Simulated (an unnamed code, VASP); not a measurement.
# Cross-check of ZrSe2 between VASP and the unnamed code, part 2 of 2

One calculation is typed for both programs; each brings its own data sets. How far apart do they land? The cell is taken from a series of runs on this material, whose earlier steps may have relaxed, scaled, displaced or heated it; both programs get it as it stands.

VASP 6.6.1 and the unnamed code.

So far: Set-up; VASP: zone-centre phonons, PBE, pair 1.

## 3. The unnamed code: zone-centre phonons, PBE, pair 1

Level of this step: the unnamed code beside VASP: Kohn-Sham DFT, plane waves, PBE (unnamed code).

The unnamed code runs on its PAW soft_1 files.

The same cell, functional and mesh now go to the unnamed code, which takes its cutoff from its data sets.

File input.yaml:

```yaml
crystal:
  lattice:
    - [3.8748698331, 0.0, 0.0]
    - [-1.9374349166, 3.2899369724, 0.0]
    - [0.0, 0.0, 29.9272]
  atoms:
    - { symbol: Zr, position: [0.0, 0.0, 0.3341441899] }
    - { symbol: Se, position: [0.3348448998, 0.6696897995, 0.3864397561] }
    - { symbol: Se, position: [0.6651551002, 0.3303102005, 0.2818486237] }
  periodic: [true, true, false]
kpoints:
  mp_grid: { grid: [12, 12, 1] }
hamiltonian:
  xc: pbe
  pseudopotentials: { kind: paw, paw: { folder: soft_1 } }
scf:
  occupations: { method: fixed }
output:
  eigenvalues: true
phonons:
  method: dfpt
```

On the command line:

```console
$ dft run input.yaml --threads 4 --pin off --max-ram 16384MiB --backend cpu --events-out ev --progress --plain --runs-dir out
```

Numbers of over 12 decimals in the logs are rounded to 6 here.

Output:

```text
Warning: crystal.symmetry: narrowed to the stabiliser of the run's FFT grids — unitary ops 4 → 2. A phonons.method: dfpt run fills in the rows of the dynamical matrix that it does not solve by its symmetry operations, which is exact only for operations that map its FFT grids onto themselves: filled in by any other, the frequencies could depend on the order in which like atoms are typed, or, by more than the grids' own error, on where the crystal sits among the grids' points. Excluded: 2 operations. The run can therefore solve more perturbations, solve them on more k-points, or both, and cost more. [rest of the remark cut]
Engine: dft, x86_64-unknown-linux-gnu
Pseudopotentials: kind: paw
Pseudopotential: Zr, paw, valence charge 12, recommended cutoff 420 eV (normal), soft_1/Zr.paw
Pseudopotential: Se, paw, valence charge 16, recommended cutoff 420 eV (normal), soft_1/Se.paw
Functional definition: PBE
  parameter kappa = 0.804
  parameter beta = 0.066725
  exchange = pbe_x(kappa = kappa, mu = beta*pi^2/3)
  correlation = pbe_c(beta = beta)
Crystal: 3 atoms, lattice volume = 381.514 Å³
Basis set: ecut = 420 eV, 7453 PW (Γ), exchange–correlation on 54×54×432 points (8 copies of the dense FFT grid, shifted against one another)
Bands: 27, of which v1, the nominal top of the filled ones, is band 22 counted from 1 (21 counted from 0)
Symmetry: 4 space group operations
k-points: 43 of 144 (irreducible under 2 space group operations, time reversal used)
Non-local potential: Zr, projectors of the file, l = 0: 3, l = 1: 2, l = 2: 2, l = 3: 1
Non-local potential: Se, projectors of the file, l = 0: 2, l = 1: 2, l = 2: 3, l = 3: 1
PAW form: soft (Blöchl's): semilocal exchange-correlation on the pseudo side does not see the compensation charge
PAW one-centre angular grid: Zr, 590 points (default); XC on 64 Gauss nodes
PAW one-centre angular grid: Se, 590 points (default); XC on 64 Gauss nodes
Initial density: superposition of atomic densities (neutral atoms: chi_scale 0, normalization atom)
Initial wavefunctions: pseudopotential atomic-orbital guess
Functional: x = pbe(κ = 0.804, μ = 0.219515), c = pbe(β = 0.066725)
SCF iter   1: F=—  HF=-15126.614796 eV  |F-HF|=—  |Δ(HF+E_count)|=         —  Δρ=1.77e-2  dr2=1.91e0  ethr=3.10e-3  ⟨swp⟩=6.8  Hψ=5048  notcnv=0  defer=120
preconditioner: auto → Resta (q_TF=auto, 1.903 Å⁻¹)  ε∞=1.8  [insulator: Δε(μ)=1.225 eV  Ē_g=8.297 eV  n_scr=30 (ndim 8)  ℏωp=7.6 eV  f_vac=0.765  ε∞_Penn≈1.8  vacuum switching on, ρ_ref=5.0e-3 e/Å³]
SCF iter   2: F=—  HF=-15126.154436 eV  |F-HF|=—  |Δ(HF+E_count)|=   4.60e-1  Δρ=7.72e-3  dr2=4.30e-1  ethr=3.10e-3  ⟨swp⟩=4.1  Hψ=2474  notcnv=0  defer=124
SCF iter   3: F=—  HF=-15126.110418 eV  |F-HF|=—  |Δ(HF+E_count)|=   4.40e-2  Δρ=4.84e-3  dr2=1.35e-1  ethr=9.77e-4  ⟨swp⟩=3.3  Hψ=1721  notcnv=0  defer=127
SCF iter   4: F=—  HF=-15126.095141 eV  |F-HF|=—  |Δ(HF+E_count)|=   1.53e-2  Δρ=1.79e-3  dr2=7.95e-3  ethr=3.06e-4  ⟨swp⟩=3.1  Hψ=1729  notcnv=0  defer=128
SCF iter   5: F=—  HF=-15126.097059 eV  |F-HF|=—  |Δ(HF+E_count)|=   1.92e-3  Δρ=2.95e-4  dr2=1.93e-4  ethr=1.81e-5  ⟨swp⟩=3.0  Hψ=2303  notcnv=0  defer=129
SCF iter   6: F=—  HF=-15126.097162 eV  |F-HF|=—  |Δ(HF+E_count)|=   1.03e-4  Δρ=6.42e-5  dr2=1.41e-5  ethr=4.38e-7  ⟨swp⟩=3.5  Hψ=2505  notcnv=0  defer=129
SCF iter   7: F=—  HF=-15126.097166 eV  |F-HF|=—  |Δ(HF+E_count)|=   3.73e-6  Δρ=2.46e-5  dr2=1.76e-6  ethr=3.20e-8  ⟨swp⟩=3.0  Hψ=2362  notcnv=0  defer=129
SCF iter   8: F=—  HF=-15126.097237 eV  |F-HF|=—  |Δ(HF+E_count)|=   7.12e-5  Δρ=4.33e-6  dr2=7.10e-8  ethr=4.00e-9  ⟨swp⟩=3.0  Hψ=2422  notcnv=0  defer=127
SCF iter   9: F=—  HF=-15126.097237 eV  |F-HF|=—  |Δ(HF+E_count)|=   1.47e-8  Δρ=9.59e-7  dr2=3.32e-9  ethr=1.61e-10  ⟨swp⟩=3.9  Hψ=2663  notcnv=0  defer=126
SCF iter  10: F=—  HF=-15126.097237 eV  |F-HF|=—  |Δ(HF+E_count)|=   2.39e-9  Δρ=3.17e-7  dr2=4.69e-10  ethr=7.54e-12  ⟨swp⟩=3.0  Hψ=2387  notcnv=0  defer=126
SCF iter  11: F=-15126.097237 eV  HF=-15126.097237 eV  |F-HF|=0.00e0  |Δ(HF+E_count)|=  9.09e-12  Δρ=1.09e-7  dr2=4.94e-11  ethr=1.00e-12  ⟨swp⟩=23.4  Hψ=10087  notcnv=0
SCF 1 converged in 11 iterations: F = -15126.097237 eV  dr2 = 4.94e-11
  greatest PAW one-centre occupation: 1.000 electrons in one spin orbital (limit 2), on the Se atom at site 2 (counted from 0), in its partial waves of l = 2
DFPT response loops at Γ: preconditioner auto → none (the input reference at scf.mixing.eps_inf says where Resta's filter doesn't serve); β = 0.50; Broyden in place of MSR1
SCF converged after 11 iterations
Free energy (F): -15126.097237 eV
Harris-Foulkes:  -15126.097237 eV  (|F-HF|=0.00e0)
Internal energy: -15126.097237 eV  (E = F + TS)
E sigma→0 (E₀):  -15126.097237 eV
Fermi energy:    -5.657744 eV
--- Per-component energies (eV) ---
  E_band       = -1524.800611
  E_kinetic    = 535.478053
  E_local      = -86468.362899  (includes V_loc(G=0)·N_el)
  E_nonlocal   = -636.231062
  E_hartree    = 42938.872465
  E_xc         = -325.141363
  E_vxc        = -363.706180  (∫ρ·V_xc dr)
  E_paw        = -7223.319771  (= ΣΔE_a)
  E_vpaw       = -469.722506  (= ΣTr[D̂ρ^β])
  E_aug_tail   = -0.000788  (compensation charges beyond the density's cutoff)
  E_ewald      = 36052.608127
  E_smearing   = -0.000000  (= −TS)
  E_closure    = 0.000000  (closes the sum)
  Σ components = -15126.097237   (vs F -15126.097237, Δ=0.00e0)
--- Band table (eV; the first three rows and the last of 43) ---
  k-point 0: bands = [... 18 lower, -8.1336, -6.6943, -5.7638, -5.6577, -4.6186, -4.5007, -3.9029, -1.2055, ... 1 higher]
  k-point 1: bands = [... 18 lower, -8.2104, -6.5126, -6.2075, -6.0160, -4.4364, -4.3435, -3.7566, -1.6123, ... 1 higher]
  k-point 2: bands = [... 18 lower, -8.1306, -7.1876, -6.4240, -6.2829, -4.5325, -3.8843, -3.4692, -2.0519, ... 1 higher]
  k-point 42: bands = [... 18 lower, -8.2553, -7.9264, -7.8472, -7.0330, -3.9907, -3.5153, -3.1325, -1.8079, ... 1 higher]
--- Phonons (Γ-DFPT): 9 representative perturbations + reference, on 43 of 144 k-points (Σ response iterations 44) ---
  ASR residual: 2.811e-4 → 0.000e0 eV/Å²; symmetrization residual: 1.974e-5 eV/Å²
  The last average, over the group as it would stand without the narrowing to the FFT grids, took up to 4.647e-6 eV/Å² of the zone centre's force constants
  ASR residual per site (eV/Å²): 2.81e-4 7.18e-5 7.75e-5
  Γ frequencies (cm⁻¹): 0.00 0.00 0.00 95.11 96.78 138.40 139.81 180.32 243.41
  non-analytic LO–TO correction: not included (Born effective charges unavailable; polar crystals: no LO–TO splitting at Γ)
```

The job ended after 52 s (4 threads of AMD EPYC 9R45 (Zen 5), shared host; peak memory 1.8 GiB).

In the SCF lines HF is the Harris–Foulkes energy and dr2 the Hartree energy of the density residual, in eV; the loop may stop once dr2 is under the threshold and the program's other checks hold. Hψ counts applications of the Hamiltonian.

## 4. Side by side

Known differences besides the potentials themselves: fixed occupations in the unnamed code, narrow Gaussian smearing in VASP; the unnamed code cuts the interaction across the vacuum, VASP repeats the sheet without a dipole correction; the data sets hold 44 valence electrons in the unnamed code (on its PAW soft_1 files) and 24 in VASP; the cutoff is 420 eV in the unnamed code and 500 eV in VASP. Total energies have different zeros and are not compared.

Both answers:

```
             quantity  unnamed  VASP  difference
optical mode 1 (cm⁻¹)    95.1   98.2     -3.15 %
optical mode 2 (cm⁻¹)    96.8   99.3     -2.56 %
optical mode 3 (cm⁻¹)   138.4  138.8     -0.32 %
optical mode 4 (cm⁻¹)   139.8  140.3     -0.34 %
optical mode 5 (cm⁻¹)   180.3  180.5     -0.11 %
optical mode 6 (cm⁻¹)   243.4  243.5     -0.04 %
```

Modes are paired by rising frequency, not by their patterns, so a pair may set unlike modes beside each other; they are those without the splitting of longitudinal modes. Where the cell holds vacuum, a pressure given here is an average over it and none of the material.

## 5. The unnamed code: zone-centre phonons, PBE, pair 2

Second derivatives magnify differences that forces hide, and they need a tight electronic threshold.

The cell is taken from a series of runs on this material, whose earlier steps may have relaxed, scaled, displaced or heated it; both programs get it as it stands.

input.yaml, the sections that differ from step 3:

```yaml
crystal:
  lattice:
    - [3.7988919932, 0.0, 0.0]
    - [-1.8994459966, 3.3557357118, 0.0]
    - [0.0, 0.0, 29.9272]
  atoms:
    - { symbol: Zr, position: [0.0, 0.0, 0.3341441899] }
    - { symbol: Se, position: [0.3319062723, 0.6638125447, 0.3864396212] }
    - { symbol: Se, position: [0.6680937277, 0.3361874553, 0.2818487586] }
  periodic: [true, true, false]
# kpoints, hamiltonian, scf, output, phonons: as in step 3
```

Output:

```text
[...]
Crystal: 3 atoms, lattice volume = 381.514 Å³
Basis set: ecut = 420 eV, 7489 PW (Γ), exchange–correlation on 54×54×432 points (8 copies of the dense FFT grid, shifted against one another)
Bands: 27, of which v1, the nominal top of the filled ones, is band 22 counted from 1 (21 counted from 0)
Symmetry: 4 space group operations
[...]
k-point 2: bands = [... 18 lower, -8.0152, -7.2737, -6.3228, -6.2641, -4.6089, -3.8085, -3.4320, -2.1079, ... 1 higher]
  k-point 42: bands = [... 18 lower, -8.2274, -7.9331, -7.8498, -7.0545, -4.0347, -3.5764, -2.9183, -1.8764, ... 1 higher]
[...]
ASR residual: 3.319e-4 → 0.000e0 eV/Å²; symmetrization residual: 1.806e-5 eV/Å²
[...]
ASR residual per site (eV/Å²): 3.32e-4 1.02e-4 1.10e-4
  Γ frequencies (cm⁻¹): 0.00 0.00 0.00 95.59 96.26 138.41 139.80 180.31 243.40
[...]
[key lines of the parts left out:]
SCF converged after 11 iterations
Free energy (F): -15126.097149 eV
Fermi energy:    -5.654746 eV
```

Wall time 56 s (4 threads of AMD EPYC 9R45 (Zen 5), shared host); peak memory 1.8 GiB.

## 6. VASP: zone-centre phonons, PBE, pair 2

The same cell, functional and mesh now go to VASP, with its own data sets.

File INCAR:

```
SYSTEM = ZrSe2
PREC = Accurate
ENCUT = 500
EDIFF = 1E-08
NELM = 120
ISMEAR = 0
SIGMA = 0.01
LREAL = .FALSE.
ALGO = Normal
GGA = PE
NBANDS = 18
LASPH = .TRUE.
LORBIT = 11
LWAVE = .FALSE.
LCHARG = .FALSE.
ISIF = 2
IBRION = 8
GGA_COMPAT = .FALSE.
EFERMI = MIDGAP
NELMDL = -8
KPAR = 2
```

File POSCAR:

```
ZrSe2
1.0
    3.7988919932      0.0000000000      0.0000000000
   -1.8994459966      3.3557357118      0.0000000000
    0.0000000000      0.0000000000     29.9272000000
Zr Se
1 2
Direct
    0.0000000000      0.0000000000      0.3341441899
    0.3319062723      0.6638125447      0.3864396212
    0.6680937276      0.3361874553      0.2818487586
```

File KPOINTS:

```
Automatic mesh
0
Gamma
12 12 1
0 0 0
```

The projector-augmented-wave data sets are Zr_sv and Se (PBE family, release 64).

On the command line:

```console
$ mpirun -np 2 vasp_std
```

Output:

```text
[... set-up lines as in an earlier step ...]
 entering main loop
       N       E                     dE             d eps       ncg     rms          rms(c)
DAV:   1     0.168604740283E+03    0.16860E+03   -0.94925E+03  1972   0.921E+02
DAV:   2    -0.299921312985E-01   -0.16863E+03   -0.16482E+03  2156   0.208E+02
DAV:   3    -0.205329383519E+02   -0.20503E+02   -0.20426E+02  2764   0.676E+01
DAV:   4    -0.213300842726E+02   -0.79715E+00   -0.79591E+00  2302   0.113E+01
[...]
DAV:  27    -0.195855848265E+02   -0.36538E-07    0.13195E-09  1364   0.504E-05    0.145E-05
DAV:  28    -0.195855848486E+02   -0.22144E-07    0.13444E-09  1294   0.325E-05    0.682E-06
DAV:  29    -0.195855848511E+02   -0.24688E-08    0.14258E-09  1132   0.164E-05
   1 F= -.19585585E+02 E0= -.19585585E+02  d E =0.000000E+00
 Linear response reoptimize wavefunctions to high precision
DAV:   1    -0.195855848527E+02   -0.15552E-08    0.14399E-09  1268   0.748E-06
DAV:   2    -0.195855848528E+02   -0.88221E-10    0.14455E-09  1048   0.253E-06
[...]
RMM:  16    -0.811034056824E-01   -0.26081E-07   -0.92327E-08  4150   0.438E-05    0.439E-06
RMM:  17    -0.811033918543E-01    0.13828E-07    0.12190E-07  4019   0.306E-05    0.241E-06
RMM:  18    -0.811033965573E-01   -0.47030E-08   -0.41161E-08  3927   0.242E-05    0.251E-06
 first order change of Fermi-energy   0.19391E+00
 force on displaced ion       2 direction 2 :   0.000  -3.303   0.175
 Linear response progress:
  Degree of freedom:   6/  6
       N       E                     dE             d eps       ncg     rms          rms(c)
RMM:   1    -0.122307232804E+00   -0.12231E+00   -0.89250E-03  3938   0.129E+00
RMM:   2    -0.114809074240E+00    0.74982E-02   -0.69415E-03  3048   0.389E-01    0.144E-01
RMM:   3    -0.114879854402E+00   -0.70780E-04   -0.74080E-04  3085   0.132E-01    0.994E-02
RMM:   4    -0.115011537054E+00   -0.13168E-03   -0.27371E-04  3431   0.682E-02    0.305E-02
[...]
RMM:  17    -0.115025808165E+00   -0.27038E-07    0.25025E-07  3781   0.434E-05    0.320E-06
RMM:  18    -0.115025819167E+00   -0.11002E-07    0.14643E-07  3679   0.342E-05    0.144E-06
RMM:  19    -0.115025822226E+00   -0.30595E-08    0.67560E-08  3811   0.271E-05    0.797E-07
 first order change of Fermi-energy  -0.18545E+00
 force on displaced ion       2 direction 3 :   0.000   0.192  -7.878
 Linear response finished
```

OUTCAR, selected parts (step 6):

```text
  Total       -0.1474583     -0.9361707      0.0392693      0.0000000     -0.0012328      0.0000000
  in kB       -0.6192542     -3.9314687      0.1649121      0.0000000     -0.0051770      0.0000000
  external PRESSURE =      -1.4619370 kB  Pullay stress =       0.0000000 kB

 POSITION                                       TOTAL-FORCE (eV/Angst)
 -----------------------------------------------------------------------------------
      0.00000      0.00000     10.00000         0.000000      0.000000      0.000000
     -0.00000      2.22758     11.56506         0.000000     -0.000511      0.015644
      1.89945      1.12816      8.43494        -0.000000      0.000511     -0.015644
 -----------------------------------------------------------------------------------
    total drift:                                0.000000     -0.000000     -0.000010

[... 1 part as in an earlier step ...]

[... 1 further part left out ...]
```

## 7. Side by side

What differs besides the data sets and the points named for the pairs above, as far as they apply: the data sets hold 44 valence electrons in the unnamed code (on its PAW soft_1 files) and 24 in VASP. Total energies have different zeros and are not compared.

Compared:

```
             quantity  unnamed  VASP  difference
optical mode 1 (cm⁻¹)    95.6   97.3     -1.74 %
optical mode 2 (cm⁻¹)    96.3   99.0     -2.81 %
optical mode 3 (cm⁻¹)   138.4  138.8     -0.29 %
optical mode 4 (cm⁻¹)   139.8  140.5     -0.48 %
optical mode 5 (cm⁻¹)   180.3  180.6     -0.15 %
optical mode 6 (cm⁻¹)   243.4  243.5     -0.04 %
```

Modes are paired by rising frequency, not by their patterns, so a pair may set unlike modes beside each other; they are those without the splitting of longitudinal modes. Where the cell holds vacuum, a pressure given here is an average over it and none of the material.

## 8. What came out

- r.m.s. difference of the optical zone-centre modes, each program's sorted by frequency (zone-centre phonons, PBE, pair 1): 1.7 cm⁻¹
- difference in optical mode 1 (zone-centre phonons, PBE, pair 1): -3.2 %
- r.m.s. difference of the optical zone-centre modes, each program's sorted by frequency (zone-centre phonons, PBE, pair 2): 1.4 cm⁻¹
- difference in optical mode 2 (zone-centre phonons, PBE, pair 2): -2.8 %

What this shows: The r.m.s. difference of the optical zone-centre modes, each program's sorted by frequency is 1.7 cm⁻¹ (zone-centre phonons, PBE, pair 1). The data sets hold unlike numbers of valence electrons (44 in the unnamed code and 24 in VASP), so part of the differences may come from the potentials. Among the rows given in per cent, the largest difference of the zone-centre phonons, PBE, pair 1 pair is in optical mode 1, -3.2 %. Among the rows given in per cent, the largest difference of the zone-centre phonons, PBE, pair 2 pair is in optical mode 2, -2.8 %. How closely two codes agree says nothing of how well the functional describes the real material.

[Lines on the potential files, build, host, timing and source positions are cut from VASP's logs without a mark.]

[Logs are printed without paths, hosts, clocks, repeated set-up lines and the standing remarks that a program may print on its own settings, such as how far it seeks lower states.]

[Hosts, paths, dates, database ids (printed as entryN), source tags and the programs' standing remarks are cut or masked in the printed files.]

[VASP runs that did not converge can be left out without a line of their own.]
